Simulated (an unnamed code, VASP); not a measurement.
# PtS2: VASP beside the unnamed code

One calculation is typed for both programs; each brings its own data sets. How far apart do they land? The cell is generated by rule, not measured, and may not be a known phase. Of the first pair: The structure shown is the start of the unnamed-code relaxation below; VASP solves that cell, so the two are compared at the walk's first step.

Calculated with the unnamed code; plane waves, with VASP 6.6.1 beside it; r2SCAN with D3(BJ).

### 1. Set-up

Symmetry: P-3m1, No. 164, trigonal system. Conventional cell: a = 3.560 Å, b = 3.560 Å, c = 5.040 Å, α = 90.00°, β = 90.00°, γ = 120.00°. Nearest to S lie 3 Pt at 2.40 Å. Pt has 6 S at 2.40 Å nearest. Farther neighbours and most contacts between anions are not listed.

### 2. The unnamed code: relaxation, r2SCAN with D3(BJ)

The unnamed code runs on its default PAW (the set named soft_2) files.

The two programs are compared at the cell with which this relaxation starts, whose forces are those of its first step.

File input.yaml:

```yaml
crystal:
  lattice:
    - [3.56, 0.0, 0.0]
    - [-1.78, 3.0830504375, 0.0]
    - [0.0, 0.0, 5.04]
  atoms:
    - { symbol: S, position: [0.3333333333, 0.6666666667, 0.0] }
    - { symbol: Pt, position: [0.0, 0.0, 0.244047619] }
    - { symbol: S, position: [0.6666666667, 0.3333333333, 0.4880952381] }
kpoints:
  mp_grid: { grid: [8, 8, 6] }
scf:
  occupations: { method: fixed }
  max_iter: 120
hamiltonian:
  xc: r2scan
  dispersion: d3bj
output: {}
relax:
  f_tol: 0.01
  max_steps: 40
  cell: { fix: [a, b, angles] }
```

Command:

```sh
$ dft run input.yaml --threads 4 --pin off --max-ram 10240MiB --backend cpu --events-out ev --progress --plain --runs-dir out
```

Numbers of over 12 decimals in the logs are rounded to 6 here.

The program printed:

```text
Warning: the engine holds no damping parameters fitted to this dispersion correction and functional, so the run takes those fitted to r2scan beside the three-body term, which d3bj leaves out (hamiltonian.dispersion, under Limitations)
Engine: dft, x86_64-unknown-linux-gnu
Pseudopotentials: kind: paw
Pseudopotential: S, paw, valence charge 6, recommended cutoff 500 eV (meta_gga), S.paw
Pseudopotential: Pt, paw, valence charge 18, recommended cutoff 500 eV (meta_gga), Pt.paw
Functional definition: r2SCAN
  parameter k0 = 0.174
  parameter k1 = 0.065
  parameter a1 = 4.9479
  exchange = r2scan_x(k0 = k0, k1 = k1, a1 = a1)
  correlation = r2scan_c
Crystal: 3 atoms, lattice volume = 55.317 Å³
Basis set: ecut = 500 eV, 1459 PW (Γ), exchange–correlation on 108×108×160 points (64 copies of the dense FFT grid, shifted against one another)
Bands: 19, of which v1, the nominal top of the filled ones, is band 15 counted from 1 (14 counted from 0)
Symmetry: 12 space group operations
Space group: P-3m1 (ITA 164), of the structure as read, at distance tolerance 3.8e-5 Å
k-points: 50 of 384
Non-local potential: S, projectors of the file, l = 0: 2, l = 1: 2, l = 2: 2
Non-local potential: Pt, projectors of the file, l = 0: 3, l = 1: 2, l = 2: 2, l = 3: 1
PAW form: soft (Blöchl's): semilocal exchange-correlation on the pseudo side does not see the compensation charge
PAW frozen core: S, regenerated for the run's functional (the file was generated under x = pbe(κ = 0.804, μ = 0.219515), c = pbe(β = 0.066725))
PAW frozen core: Pt, regenerated for the run's functional (the file was generated under x = pbe(κ = 0.804, μ = 0.219515), c = pbe(β = 0.066725))
PAW one-centre angular grid: S, 302 points (default); XC on 160 Gauss nodes
PAW one-centre angular grid: Pt, 590 points (default); XC on 160 Gauss nodes
Initial density: superposition of atomic densities (neutral atoms: chi_scale 0, normalization atom), corrected by the library's trained network
Initial wavefunctions: pseudopotential atomic-orbital guess
Functional: x = r2scan, c = r2scan; τ floored in thin density (d = 2e-4 eV/Å³)
SCF iter   1: F=—  HF=-14350.298023 eV  |F-HF|=—  |Δ(HF+E_count)|=         —  Δρ=8.63e-3  dr2=3.66e-2  dr2_τ=8.32e-2  ethr=1.77e-3  ⟨swp⟩=5.0  Hψ=4226  notcnv=0  defer=100
preconditioner: auto → Resta (q_TF=auto, 2.464 Å⁻¹)  ε∞=6.3  [insulator: Δε(μ)=0.649 eV  Ē_g=10.133 eV  n_scr=20 (ndim 8)  ℏωp=23.4 eV  f_vac=0.014  ε∞_Penn≈6.3]
SCF iter   2: F=—  HF=-14350.331823 eV  |F-HF|=—  |Δ(HF+E_count)|=   3.38e-2  Δρ=5.12e-3  dr2=5.38e-3  dr2_τ=2.22e-3  ethr=1.22e-4  ⟨swp⟩=2.2  Hψ=1909  notcnv=0  defer=100
SCF iter   3: F=—  HF=-14350.332604 eV  |F-HF|=—  |Δ(HF+E_count)|=   7.81e-4  Δρ=2.81e-3  dr2=1.46e-3  dr2_τ=1.02e-4  ethr=1.79e-5  ⟨swp⟩=2.0  Hψ=1050  notcnv=0  defer=100
SCF iter   4: F=—  HF=-14350.333050 eV  |F-HF|=—  |Δ(HF+E_count)|=   4.46e-4  Δρ=2.69e-4  dr2=2.48e-5  dr2_τ=2.27e-6  ethr=4.88e-6  ⟨swp⟩=3.0  Hψ=1600  notcnv=0  defer=100
SCF iter   5: F=—  HF=-14350.333059 eV  |F-HF|=—  |Δ(HF+E_count)|=   9.07e-6  Δρ=5.94e-5  dr2=2.17e-6  dr2_τ=2.09e-7  ethr=8.25e-8  ⟨swp⟩=2.9  Hψ=1786  notcnv=0  defer=1
SCF iter   6: F=-14350.333059 eV  HF=-14350.333059 eV  |F-HF|=4.46e-8  |Δ(HF+E_count)|=   8.06e-7  Δρ=1.15e-5  dr2=6.44e-8  dr2_τ=4.89e-9  ethr=3.33e-10  ⟨swp⟩=3.0  Hψ=4144  notcnv=0
SCF 1 converged in 6 iterations: F = -14350.333059 eV  dr2 = 6.44e-8
  greatest PAW one-centre occupation: 1.000 electrons in one spin orbital (limit 2), on the Pt atom at site 1 (counted from 0), in its partial waves of l = 0
relax step   1: F+E_penalty+E_count = -14350.33305943 eV  Δ(F+E_penalty+E_count) = +0.000e0 eV  max|allowed force component| = 1.777e-1 eV/Å  Δτ_max = 0.0000 Å  P = -1.166 GPa  Ω = 55.317 Å³  fix = [a, b, alpha, beta, gamma]  reactions: a -1.237, b -1.237 GPa  (6 SCF iters, dr2 threshold 1.00e-7 eV, accepted)
[...]
relax step   2: F+E_penalty+E_count = -14350.33488472 eV  Δ(F+E_penalty+E_count) = -1.825e-3 eV  max|allowed force component| = 8.016e-2 eV/Å  Δτ_max = 0.0227 Å  P = +0.085 GPa  Ω = 55.536 Å³  energy of the carried Pulay correction = -5.027e-5 eV  fix = [a, b, alpha, beta, gamma]  reactions: a -0.115, b -0.115 GPa  (5 SCF iters, dr2 threshold 3.00e-7 eV, accepted)
[...]
relax step   3: F+E_penalty+E_count = -14350.33535291 eV  Δ(F+E_penalty+E_count) = -4.682e-4 eV  max|allowed force component| = 1.002e-3 eV/Å  Δτ_max = 0.0067 Å  P = -0.318 GPa  Ω = 55.484 Å³  energy of the carried Pulay correction = -3.835e-5 eV  fix = [a, b, alpha, beta, gamma]  reactions: a -0.482, b -0.482 GPa  (4 SCF iters, dr2 threshold 3.00e-7 eV, accepted)
[...]
relax step   4: F+E_penalty+E_count = -14350.33539615 eV  Δ(F+E_penalty+E_count) = -4.324e-5 eV  max|allowed force component| = 8.040e-4 eV/Å  Δτ_max = 0.0000 Å  P = -0.318 GPa  Ω = 55.484 Å³  fix = [a, b, alpha, beta, gamma]  reactions: a -0.481, b -0.481 GPa  stress off target by 8.06e-3 GPa on what of the cell is left free  SCF on the basis re-selected at this cell (its energy is not comparable with the rows above)  (6 SCF iters)
basis re-selected at this cell: Δ(F+E_penalty+E_count) = -4.324e-5 eV, ΔP = +0.000 GPa vs the last step (what re-selecting the basis moved, of the pressure what is left beyond the Pulay correction that the steps carried, after the strain that the cell walked since its last selection, with what the two solves' SCF thresholds leave and, on support functions, any second-order correction that the steps lacked; it is no m [...]
SCF converged after 6 iterations
Free energy (F): -14350.335396 eV
Harris-Foulkes:  -14350.335396 eV  (|F-HF|=9.09e-12)
Internal energy: -14350.335396 eV  (E = F + TS)
E sigma→0 (E₀):  -14350.335396 eV
Fermi energy:    10.590469 eV
--- Per-component energies (eV) ---
  E_band       = -346.813868
  E_kinetic    = 849.746456
  E_local      = -3069.968426  (includes V_loc(G=0)·N_el)
  E_nonlocal   = 256.733638
  E_hartree    = 1209.818522
  E_xc         = -433.546593
  E_vxc        = -526.609033  (∫ρ·V_xc dr)
  E_paw        = -10697.901912  (= ΣΔE_a)
  E_vpaw       = -306.785246  (= ΣTr[D̂ρ^β])
  E_aug_tail   = 0.000160  (compensation charges beyond the density's cutoff)
  E_vtau       = 30.431628  (kinetic-family band-sum trace: ∫τ·v_τ [+ j·A + Jᵃ·Aᵃ] dr)
  E_ewald      = -2464.172913
  E_disp       = -0.593301  (pairwise vdW)
  E_core_change = -0.451028  (= ΣΔE_core)
  E_smearing   = -0.000000  (= −TS)
  E_closure    = 0.000000  (closes the sum)
  Σ components = -14350.335396   (vs F -14350.335396, Δ=0.00e0)
--- Forces (eV/Å), atoms counted from 1 ---
  atom   1  S     -0.00000000    -0.00000000     0.00080401
  atom   2  Pt    -0.00000000    -0.00000000     0.00000000
  atom   3  S      0.00000000     0.00000000    -0.00080401
  max |Σ_I F_I| component: 6.94e-18 eV/Å
--- Stress (GPa, compression-positive) ---
       -0.480794      -0.000000       0.000000
       -0.000000      -0.480794       0.000000
       -0.000000       0.000000       0.008063
  P = ⅓ Tr σ = -0.3178 GPa (-3.178 kbar)
--- Relaxed structure (3 steps of the walk, 3 accepted, 1 SCFs on fresh bases) ---
  F+E_penalty+E_count = -14350.33539615 eV   max|allowed force component| = 8.040e-4 eV/Å   (the final SCF, on the basis selected at the relaxed cell)
  cell:  # Å, volume = 55.4838 Å³
    - [3.560000, 0, 0]
    - [-1.780000, 3.083050, 0]
    - [0, 0, 5.055165]
  atoms:
    - { symbol: S, position: [0.333333, 0.666667, 0.0031657] }
    - { symbol: Pt, position: [0, 0, 0.244048] }
    - { symbol: S, position: [0.666667, 0.333333, 0.484930] }
```

The job ended after 4.5 s (4 threads of Intel Xeon Platinum 8488C (Sapphire Rapids), shared host; peak memory 0.57 GiB).

### 3. VASP: single point, r2SCAN with D3(BJ), start cell, pair 1

The same cell, functional and mesh now go to VASP, with its own data sets.

Lines of VASP's logs that name or quote its potential files are left out.

File INCAR:

```
SYSTEM = PtS2
PREC = Accurate
ENCUT = 440
EDIFF = 1E-06
NELM = 120
ISMEAR = 0
SIGMA = 0.01
LREAL = .FALSE.
ALGO = Normal
METAGGA = R2SCAN
IVDW = 12
VDW_S6 = 1
VDW_S8 = 0.78981345
VDW_A1 = 0.49484001
VDW_A2 = 5.73083694
LASPH = .TRUE.
NBANDS = 17
LORBIT = 11
LWAVE = .FALSE.
LCHARG = .FALSE.
ISIF = 2
GGA_COMPAT = .FALSE.
EFERMI = MIDGAP
LMIXTAU = .TRUE.
KPAR = 2
```

File POSCAR:

```
PtS2
1.0
    3.5600000000      0.0000000000      0.0000000000
   -1.7800000000      3.0830500000      0.0000000000
    0.0000000000      0.0000000000      5.0400000000
S Pt
2 1
Direct
    0.3333333874      0.6666667748      0.0000000000
    0.6666666126      0.3333332252      0.4880952381
    0.0000000000      0.0000000000      0.2440476190
```

File KPOINTS:

```
Automatic mesh
0
Gamma
8 8 6
0 0 0
```

Potentials, in the order of the species: S and Pt (PBE family, release 64).

Command:

```sh
$ mpirun -np 2 vasp_std
```

The program printed:

```text
[banner, memory and clock lines left out]
running    2 mpi-ranks, on    1 nodes
 distrk:  each k-point on    1 cores,    2 groups
 distr:  one band on    1 cores,    1 groups

 POSCAR found type information on POSCAR S Pt
 POSCAR found :  2 types and       3 ions
|                                                                             |
|               ----> ADVICE to this user running VASP <----                  |
|                                                                             |
|     You enforced a specific xc type in the INCAR file but a different       |
|     [... a line on the potential file left out ...]
|     I HOPE YOU KNOW WHAT YOU ARE DOING!                                     |
|                                                                             |

 LDA part: xc-table for (None), standard interpolation
 POSCAR, INCAR and KPOINTS ok, starting setup
 FFT: planning ... GRIDC
 FFT: planning ... GRID_SOFT
 FFT: planning ... GRID
 WAVECAR not read
 entering main loop
       N       E                     dE             d eps       ncg     rms          rms(c)
DAV:   1     0.392944334624E+02    0.39294E+02   -0.98282E+03  1700   0.105E+03
DAV:   2    -0.717184968590E+02   -0.11101E+03   -0.10829E+03  2146   0.213E+02
DAV:   3    -0.758578902704E+02   -0.41394E+01   -0.41190E+01  2172   0.437E+01
DAV:   4    -0.758970278964E+02   -0.39138E-01   -0.39119E-01  2243   0.462E+00
DAV:   5    -0.758976670262E+02   -0.63913E-03   -0.63909E-03  2209   0.569E-01    0.181E+01
DAV:   6    -0.697878541052E+02    0.61098E+01   -0.10020E+01  1776   0.313E+01    0.137E+01
DAV:   7    -0.687921670425E+02    0.99569E+00   -0.17406E+00  1708   0.136E+01    0.667E+00
DAV:   8    -0.688095740795E+02   -0.17407E-01   -0.18777E-01  1982   0.324E+00    0.150E+00
DAV:   9    -0.688341649947E+02   -0.24591E-01   -0.47693E-02  1800   0.233E+00    0.288E-01
DAV:  10    -0.688394904138E+02   -0.53254E-02   -0.11145E-02  1941   0.864E-01    0.222E-01
DAV:  11    -0.688385445275E+02    0.94589E-03   -0.31610E-03  1891   0.552E-01    0.167E-01
DAV:  12    -0.688399742750E+02   -0.14297E-02   -0.23814E-03  1747   0.471E-01    0.508E-02
DAV:  13    -0.688408064567E+02   -0.83218E-03   -0.40331E-04  1767   0.216E-01    0.194E-02
DAV:  14    -0.688408317597E+02   -0.25303E-04   -0.97602E-05  1907   0.885E-02    0.696E-03
DAV:  15    -0.688408690494E+02   -0.37290E-04   -0.25302E-05  1836   0.471E-02    0.470E-03
DAV:  16    -0.688408673761E+02    0.16732E-05   -0.28427E-06  1901   0.194E-02    0.299E-03
DAV:  17    -0.688408694486E+02   -0.20725E-05   -0.61055E-07   993   0.645E-03    0.479E-04
DAV:  18    -0.688408689312E+02    0.51745E-06   -0.78094E-08   907   0.247E-03
   1 F= -.69435902E+02 E0= -.69435902E+02  d E =0.000000E+00
```

[end of part 1 of 2]

[Lines on the potential files, build, host, timing and source positions are cut from VASP's logs without a mark.]

[Logs are printed without paths, hosts, clocks, repeated set-up lines and the standing remarks that a program may print on its own settings, such as how far it seeks lower states.]

[Hosts, paths, dates, database ids (printed as entryN), source tags and the programs' standing remarks are cut or masked in the printed files.]

[VASP runs that did not converge can be left out without a line of their own.]
